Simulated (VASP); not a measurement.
## Sb2Au: phonons from a supercell

How does the lattice of Sb2Au vibrate? The start is a cell from a database of measured crystal structures.

Method: PBEsol; plane waves and PAW (Au, Sb), in VASP 6.6.1.

### 1. The starting structure

The structure is cubic, space group Fm-3m (No. 225). Conventional cell: a = 6.656 Å, b = 6.656 Å, c = 6.656 Å, α = 90.00°, β = 90.00°, γ = 90.00°. Nearest to Au lie 8 Sb at 2.88 Å. Sb has 4 Au at 2.88 Å nearest. Farther neighbours are not listed.

Structure file:

```xyz
3
Lattice="0.0000 3.3280 3.3280 3.3280 0.0000 3.3280 3.3280 3.3280 0.0000" Properties=species:S:1:pos:R:3 pbc="T T T"
Au    0.0000    0.0000    0.0000
Sb    4.9920    4.9920    4.9920
Sb    1.6640    1.6640    1.6640
```

### 2. Relax the host

Cell and atoms are relaxed first, so that later runs start from this functional's own cell.

The input, INCAR:

```
SYSTEM = Sb2Au
PREC = Accurate
ENCUT = 350
EDIFF = 1E-06
NELM = 120
ISMEAR = 0
SIGMA = 0.05
LREAL = .FALSE.
ALGO = Normal
GGA = PS
NBANDS = 16
LORBIT = 11
LWAVE = .FALSE.
LCHARG = .FALSE.
KPAR = 4
IBRION = 2
NSW = 40
ISIF = 3
EDIFFG = -0.02
POTIM = 0.4
```

The input, POSCAR:

```
Sb2Au
1.0
    0.0000000000      3.3280000000      3.3280000000
    3.3280000000      0.0000000000      3.3280000000
    3.3280000000      3.3280000000      0.0000000000
Au Sb
1 2
Direct
    0.0000000000      0.0000000000      0.0000000000
    0.7500000000      0.7500000000      0.7500000000
    0.2500000000      0.2500000000      0.2500000000
```

The input, KPOINTS:

```
Automatic mesh
0
Gamma
5 5 5
0 0 0
```

PAW data sets: Au and Sb (PBE family, release 64).

Run with:

```sh
$ mpirun -np 4 vasp_std
```

Log:

```text
[banner, memory and clock lines left out]
running    4 mpi-ranks, on    1 nodes
 distrk:  each k-point on    1 cores,    4 groups
 distr:  one band on    1 cores,    1 groups

 POSCAR found type information on POSCAR AuSb
 POSCAR found :  2 types and       3 ions
|                                                                             |
|               ----> ADVICE to this user running VASP <----                  |
|                                                                             |
|     You enforced a specific xc type in the INCAR file but a different       |
|     [... a line on the potential file left out ...]
|     I HOPE YOU KNOW WHAT YOU ARE DOING!                                     |
|                                                                             |

 LDA part: xc-table for (Slater+PW92), standard interpolation
 POSCAR, INCAR and KPOINTS ok, starting setup
 FFT: planning ... GRIDC
 FFT: planning ... GRID_SOFT
 FFT: planning ... GRID
 WAVECAR not read
 entering main loop
       N       E                     dE             d eps       ncg     rms          rms(c)
DAV:   1     0.868857283489E+02    0.86886E+02   -0.65401E+03   320   0.762E+02
DAV:   2    -0.103698968132E+02   -0.97256E+02   -0.94174E+02   392   0.176E+02
DAV:   3    -0.135320501317E+02   -0.31622E+01   -0.31366E+01   408   0.356E+01
DAV:   4    -0.135562937361E+02   -0.24244E-01   -0.24242E-01   368   0.356E+00
DAV:   5    -0.135566135812E+02   -0.31985E-03   -0.31984E-03   432   0.391E-01    0.850E+00
DAV:   6    -0.128502778205E+02    0.70634E+00   -0.46886E+00   344   0.206E+01    0.691E+00
DAV:   7    -0.127843603997E+02    0.65917E-01   -0.31107E-01   336   0.547E+00    0.375E+00
DAV:   8    -0.127680587542E+02    0.16302E-01   -0.56195E-02   368   0.166E+00    0.430E-01
DAV:   9    -0.127649255165E+02    0.31332E-02   -0.13333E-02   336   0.121E+00    0.147E-01
DAV:  10    -0.127649696087E+02   -0.44092E-04   -0.72852E-04   352   0.172E-01    0.409E-02
DAV:  11    -0.127649659668E+02    0.36418E-05   -0.47450E-05   400   0.663E-02    0.132E-02
DAV:  12    -0.127649661755E+02   -0.20871E-06   -0.43150E-06   336   0.154E-02
   1 F= -.12764966E+02 E0= -.12762281E+02  d E =-.127650E+02
 curvature:   0.00 expect dE= 0.000E+00 dE for cont linesearch  0.000E+00
 trial: gam= 0.00000 g(F)=  0.628E-47 g(S)=  0.224E+00 ort = 0.000E+00 (trialstep = 0.100E+01)
 search vector abs. value=  0.224E+00
 bond charge predicted
       N       E                     dE             d eps       ncg     rms          rms(c)
DAV:   1    -0.142174254456E+02   -0.14525E+01   -0.23955E+01   344   0.437E+01    0.958E+00
DAV:   2    -0.128702712387E+02    0.13472E+01   -0.42852E+00   344   0.216E+01    0.423E+00
DAV:   3    -0.128282687344E+02    0.42003E-01   -0.16714E-01   328   0.255E+00    0.304E+00
DAV:   4    -0.128026890278E+02    0.25580E-01   -0.12066E-01   328   0.167E+00    0.293E-01
DAV:   5    -0.127993132781E+02    0.33757E-02   -0.13222E-02   328   0.109E+00    0.345E-01
DAV:   6    -0.127992855544E+02    0.27724E-04   -0.22013E-03   320   0.408E-01    0.742E-02
DAV:   7    -0.127990936644E+02    0.19189E-03   -0.55562E-04   344   0.249E-01    0.396E-02
DAV:   8    -0.127991084591E+02   -0.14795E-04   -0.10375E-04   352   0.638E-02    0.241E-02
DAV:   9    -0.127990999925E+02    0.84666E-05   -0.23305E-05   336   0.458E-02    0.557E-03
DAV:  10    -0.127990998774E+02    0.11505E-06   -0.45017E-06   360   0.134E-02
   2 F= -.12799100E+02 E0= -.12796425E+02  d E =-.341337E-01
 trial-energy change:   -0.034134  1 .order   -0.043567   -0.223610    0.136476
 step:   0.5828(harm=  0.6210)  dis= 0.00000  next Energy=   -12.828256 (dE=-0.633E-01)
 bond charge predicted
       N       E                     dE             d eps       ncg     rms          rms(c)
DAV:   1    -0.130964069681E+02   -0.29731E+00   -0.41211E+00   344   0.180E+01    0.333E+00
DAV:   2    -0.128487952663E+02    0.24761E+00   -0.12377E+00   344   0.112E+01    0.154E+00
DAV:   3    -0.128329768463E+02    0.15818E-01   -0.54773E-02   328   0.214E+00    0.754E-01
DAV:   4    -0.128281786315E+02    0.47982E-02   -0.26607E-02   344   0.902E-01    0.133E-01
DAV:   5    -0.128275437082E+02    0.63492E-03   -0.29826E-03   320   0.543E-01    0.151E-01
DAV:   6    -0.128276465496E+02   -0.10284E-03   -0.27136E-04   344   0.146E-01    0.917E-02
DAV:   7    -0.128275665513E+02    0.79998E-04   -0.27907E-04   352   0.159E-01    0.864E-03
DAV:   8    -0.128275686647E+02   -0.21134E-05   -0.19532E-05   336   0.284E-02    0.117E-02
DAV:   9    -0.128275680722E+02    0.59249E-06   -0.20731E-06   248   0.117E-02
   3 F= -.12827568E+02 E0= -.12824893E+02  d E =-.626019E-01
 curvature:  -0.31 expect dE=-0.131E-05 dE for cont linesearch -0.131E-05
 trial: gam=-0.00435 g(F)=  0.195E-46 g(S)=  0.427E-05 ort = 0.977E-03 (trialstep = 0.917E+00)
 search vector abs. value=  0.181E-09
 reached required accuracy - stopping structural energy minimisation
```

Run time: 5 s. Hardware: 4 MPI ranks of Intel Xeon 6975P-C (Granite Rapids), shared host; peak memory 0.64 GiB.

The logs omit lines about the potential files and the build; timing stands in the text.

Parts of OUTCAR (step 2):

```text
ion  position               nearest neighbor table
   1  0.000  0.000  0.000-   2 2.88   2 2.88   2 2.88   2 2.88   3 2.88   3 2.88   3 2.88   3 2.88

  LATTYP: Found a face centered cubic cell.
 ALAT       =     6.6560000000

 Subroutine GETGRP returns: Found 48 space group operations
 (whereof 48 operations were pure point group operations)

The static configuration has the point symmetry O_h .

 Found     10 irreducible k-points:

   k-points           NKPTS =     10   k-points in BZ     NKDIM =     10   number of bands    NBANDS=     16

   dimension x,y,z NGX =    30 NGY =   30 NGZ =   30
   dimension x,y,z NGXF=    60 NGYF=   60 NGZF=   60

   ENCUT  =  350.0 eV  25.72 Ry    5.07 a.u.   7.18  7.18  7.18*2*pi/ulx,y,z

   NELECT =      21.0000    total number of electrons

 k-points in reciprocal lattice and weights: Automatic mesh
   0.00000000  0.00000000  0.00000000       0.008
   0.20000000  0.00000000  0.00000000       0.064
   0.40000000  0.00000000  0.00000000       0.064
   0.20000000  0.20000000  0.00000000       0.048
   0.40000000  0.20000000  0.00000000       0.192
  -0.40000000  0.20000000  0.00000000       0.192
  -0.20000000  0.20000000  0.00000000       0.096
   0.40000000  0.40000000  0.00000000       0.048
  -0.40000000  0.40000000  0.00000000       0.096
  -0.40000000  0.40000000  0.20000000       0.192

 average (electrostatic) potential at core
       1 -66.5754       2 -85.1686       3 -85.1686

 E-fermi :   7.8574

 k-point     1 :       0.0000    0.0000    0.0000
  band No.  band energies     occupation
    ...
      6       2.8160      2.00000
      7       2.8160      2.00000
      8       7.6102      2.00000
      9       7.6102      2.00000
     10       7.6102      2.00000
     11       8.4850      0.00000
     12       8.4850      0.00000
     13       8.4850      0.00000
     14       9.1727      0.00000
     15      10.5771      0.00000
    ...

 k-point     2 :       0.2000    0.0000    0.0000
  band No.  band energies     occupation
    ...
      7       2.9550      2.00000
      8       5.3401      2.00000
      9       6.8130      2.00000
     10       6.8130      2.00000
     11       7.7210      1.99989
     12       8.4260      0.00000
     13       8.4260      0.00000
     14      10.2444      0.00000
     15      11.4509      0.00000
     16      11.4509      0.00000

 k-point     3 :       0.4000    0.0000    0.0000
  band No.  band energies     occupation
    ...
      7       2.8163      2.00000
      8       5.1737      2.00000
      9       5.8654      2.00000
     10       5.8654      2.00000
     11       6.7208      2.00000
     12       8.1526      0.00000
     13       8.1526      0.00000
     14      11.6621      0.00000
     15      13.3759      0.00000
     16      13.3759      0.00000

  Total        0.0105135      0.0105135      0.0105135     -0.0000000     -0.0000000      0.0000000
  in kB        0.2165577      0.2165577      0.2165577     -0.0000000     -0.0000000      0.0000000
  external PRESSURE =       0.2165577 kB  Pullay stress =       0.0000000 kB

  energy-cutoff  :      350.00
  volume of cell :       77.78
      direct lattice vectors                 reciprocal lattice vectors
     0.000000000  3.388057411  3.388057411    -0.147577192  0.147577192  0.147577192
     3.388057411  0.000000000  3.388057411     0.147577192 -0.147577192  0.147577192
     3.388057411  3.388057411  0.000000000     0.147577192  0.147577192 -0.147577192

 POSITION                                       TOTAL-FORCE (eV/Angst)
 -----------------------------------------------------------------------------------
      0.00000      0.00000      0.00000         0.000000     -0.000000      0.000000
      5.08209      5.08209      5.08209        -0.000000      0.000000      0.000000
      1.69403      1.69403      1.69403        -0.000000     -0.000000     -0.000000
 -----------------------------------------------------------------------------------
    total drift:                                0.000000     -0.000000     -0.000000

  FREE ENERGIE OF THE ION-ELECTRON SYSTEM (eV)
  ---------------------------------------------------
  free  energy   TOTEN  =       -12.8275680722 eV

  energy  without entropy=      -12.8222173609  energy(sigma->0) =      -12.82489272

 reached required accuracy - stopping structural energy minimisation

 total charge
# of ion       s       p       d       tot
------------------------------------------
    1        0.611   0.403   8.658   9.672
    2        1.273   1.044   0.038   2.354
    3        1.273   1.044   0.038   2.354
--------------------------------------------------
tot          3.157   2.490   8.734  14.381

[... 3 further parts left out ...]
```

CONTCAR:

```
Sb2Au
   1.00000000000000
     0.0000000000000000    3.3880574113022317    3.3880574113022317
     3.3880574113022317    0.0000000000000000    3.3880574113022317
     3.3880574113022317    3.3880574113022317    0.0000000000000000
  Au              Sb
     1     2
Direct
     0.0000000000000000    0.0000000000000000    0.0000000000000000
     0.7500000000000000    0.7500000000000000    0.7500000000000000
     0.2500000000000000    0.2500000000000000    0.2500000000000000
```

This run has no spin polarisation. Its electron count is odd, so without a moment it is a metal by construction. The k-mesh is coarse for a metal. The PAW data sets were made with PBE, which is usual practice but a small mismatch for other functionals. The run keeps the 48 symmetry operations of its start, so it cannot find a distortion of lower symmetry.

Relaxation path:

```tsv
step	energy less that of the first step (eV)	largest force (eV/Å)	pressure (GPa)	volume (Å³)
1	0.0000	0.0000	5.23	73.72
2	-0.0341	0.0000	-2.91	80.78
3	-0.0626	0.0000	0.02	77.78
```

```tsv
conventional cell, symmetrised	before	after	change
a (Å)	6.656	6.776	+1.8 %
b (Å)	6.656	6.776	+1.8 %
c (Å)	6.656	6.776	+1.8 %
volume (Å³/atom)	24.57	25.93	+5.5 %
```

Final coordinates:

```xyz
3
Lattice="0.0000 3.3881 3.3881 3.3881 0.0000 3.3881 3.3881 3.3881 0.0000" Properties=species:S:1:pos:R:3 pbc="T T T"
Au    0.0000    0.0000    0.0000
Sb    5.0821    5.0821    5.0821
Sb    1.6940    1.6940    1.6940
```

Numbers from this step:

| Property | Result |
| --- | --- |
| electronic cycles | 31 |
| electrons | 21 |
| free energy (TOTEN) | -12.83 eV |
| energy at zero smearing | -12.82 eV |
| Fermi energy | 7.857 eV |
| pressure | 0.02166 GPa |
| labelled metallic, from the levels on this mesh | yes |

The run ended after 3 ionic steps, 0.063 eV below its first step, once forces and stress met EDIFFG = -0.02.

### 3. Relax the host again, on a new basis

The volume changed by more than 5 %, so the plane waves of the start no longer fit; a second relaxation removes that error.

Edit INCAR of step 2 so:

```diff
@@ -16,3 +16,3 @@
 IBRION = 2
-NSW = 40
+NSW = 30
 ISIF = 3
```

The input, POSCAR:

```
Sb2Au
1.0
    0.0000000000      3.3880574113      3.3880574113
    3.3880574113      0.0000000000      3.3880574113
    3.3880574113      3.3880574113      0.0000000000
Au Sb
1 2
Direct
    0.0000000000      0.0000000000      0.0000000000
    0.7500000000      0.7500000000      0.7500000000
    0.2500000000      0.2500000000      0.2500000000
```

KPOINTS is that of step 2.

Run with:

```sh
$ mpirun -np 4 vasp_std
```

Log:

```text
[banner, memory and clock lines left out]
running    4 mpi-ranks, on    1 nodes
 distrk:  each k-point on    1 cores,    4 groups
 distr:  one band on    1 cores,    1 groups

 POSCAR found type information on POSCAR AuSb
 POSCAR found :  2 types and       3 ions
 [... a notice as in an earlier step ...]

 LDA part: xc-table for (Slater+PW92), standard interpolation
 POSCAR, INCAR and KPOINTS ok, starting setup
 FFT: planning ... GRIDC
 FFT: planning ... GRID_SOFT
 FFT: planning ... GRID
 WAVECAR not read
 entering main loop
       N       E                     dE             d eps       ncg     rms          rms(c)
DAV:   1     0.819814679086E+02    0.81981E+02   -0.64513E+03   320   0.769E+02
DAV:   2    -0.106432905245E+02   -0.92625E+02   -0.89079E+02   408   0.172E+02
DAV:   3    -0.135389568009E+02   -0.28957E+01   -0.28702E+01   392   0.342E+01
DAV:   4    -0.135627656523E+02   -0.23809E-01   -0.23805E-01   384   0.335E+00
DAV:   5    -0.135631478956E+02   -0.38224E-03   -0.38224E-03   392   0.408E-01    0.759E+00
DAV:   6    -0.129185436923E+02    0.64460E+00   -0.44518E+00   344   0.198E+01    0.629E+00
DAV:   7    -0.128506647591E+02    0.67879E-01   -0.29614E-01   344   0.535E+00    0.336E+00
DAV:   8    -0.128355194867E+02    0.15145E-01   -0.62105E-02   352   0.172E+00    0.395E-01
DAV:   9    -0.128322822340E+02    0.32373E-02   -0.14116E-02   328   0.121E+00    0.164E-01
DAV:  10    -0.128323171300E+02   -0.34896E-04   -0.78979E-04   368   0.178E-01    0.438E-02
DAV:  11    -0.128323045484E+02    0.12582E-04   -0.10146E-04   376   0.973E-02    0.127E-02
DAV:  12    -0.128323053805E+02   -0.83202E-06   -0.83308E-06   352   0.205E-02
   1 F= -.12832305E+02 E0= -.12829630E+02  d E =-.128323E+02
 curvature:   0.00 expect dE= 0.000E+00 dE for cont linesearch  0.000E+00
 trial: gam= 0.00000 g(F)=  0.170E-46 g(S)=  0.387E-04 ort = 0.000E+00 (trialstep = 0.100E+01)
 search vector abs. value=  0.387E-04
 reached required accuracy - stopping structural energy minimisation
```

Elapsed: 2.2 s, on 4 MPI ranks; peak memory 0.61 GiB; 7 s of CPU time.

Parts of OUTCAR (step 3):

```text
  LATTYP: Found a face centered cubic cell.
 ALAT       =     6.7761148226

The static configuration has the point symmetry O_h .

 Found     10 irreducible k-points:

   ENCUT  =  350.0 eV  25.72 Ry    5.07 a.u.   7.31  7.31  7.31*2*pi/ulx,y,z

   NELECT =      21.0000    total number of electrons

 E-fermi :   7.8573

 k-point     1 :       0.0000    0.0000    0.0000
  band No.  band energies     occupation
    ...
      6       2.8145      2.00000
      7       2.8145      2.00000
      8       7.6098      2.00000
      9       7.6098      2.00000
     10       7.6098      2.00000
     11       8.4851      0.00000
     12       8.4851      0.00000
     13       8.4851      0.00000
     14       9.1734      0.00000
     15      10.5772      0.00000
    ...

 k-point     2 :       0.2000    0.0000    0.0000
  band No.  band energies     occupation
    ...
      7       2.9541      2.00000
      8       5.3401      2.00000
      9       6.8128      2.00000
     10       6.8128      2.00000
     11       7.7210      1.99988
     12       8.4259      0.00000
     13       8.4259      0.00000
     14      10.2445      0.00000
     15      11.4508      0.00000
     16      11.4508      0.00000

  Total        0.0316753      0.0316753      0.0316753      0.0000000      0.0000000      0.0000000
  in kB        0.6524521      0.6524521      0.6524521      0.0000000      0.0000000      0.0000000
  external PRESSURE =       0.6524521 kB  Pullay stress =       0.0000000 kB

 POSITION                                       TOTAL-FORCE (eV/Angst)
 -----------------------------------------------------------------------------------
      0.00000      0.00000      0.00000        -0.000000     -0.000000     -0.000000
      5.08209      5.08209      5.08209        -0.000000     -0.000000     -0.000000
      1.69403      1.69403      1.69403         0.000000      0.000000      0.000000
 -----------------------------------------------------------------------------------
    total drift:                                0.000000     -0.000000     -0.000000

  FREE ENERGIE OF THE ION-ELECTRON SYSTEM (eV)
  ---------------------------------------------------
  free  energy   TOTEN  =       -12.8323053805 eV

  energy  without entropy=      -12.8269546574  energy(sigma->0) =      -12.82963002

 total charge
# of ion       s       p       d       tot
------------------------------------------
    1        0.611   0.403   8.659   9.673
    2        1.273   1.044   0.038   2.354
    3        1.273   1.044   0.038   2.354
--------------------------------------------------
tot          3.156   2.490   8.735  14.381

[... 6 parts as in an earlier step ...]

[... 6 further parts left out ...]
```

CONTCAR:

```
Sb2Au
   1.00000000000000
     0.0000000000000000    3.3880574113000002    3.3880574113000002
     3.3880574113000002    0.0000000000000000    3.3880574113000002
     3.3880574113000002    3.3880574113000002    0.0000000000000000
  Au              Sb
     1     2
Direct
     0.0000000000000000    0.0000000000000000    0.0000000000000000
     0.7500000000000000    0.7500000000000000    0.7500000000000000
     0.2500000000000000    0.2500000000000000    0.2500000000000000
```

Little changed from the start: no atom moved by 0.005 Å and no cell edge by 0.1 %.

Numbers from this step:

```yaml
electronic_cycles: 12
energy_at_zero_smearing: -12.83 eV
pressure: 0.06525 GPa
```

The start already met the threshold, so nothing moved.

(Part 1 of 3 ends here.)

[Lines on the potential files, build, host, timing and source positions are cut from VASP's logs without a mark.]

[Logs are printed without paths, hosts, clocks, repeated set-up lines and the standing remarks that a program may print on its own settings, such as how far it seeks lower states.]

[Hosts, paths, dates, database ids (printed as entryN), source tags and the programs' standing remarks are cut or masked in the printed files.]

[Runs that stopped without an error message from VASP are left out.]
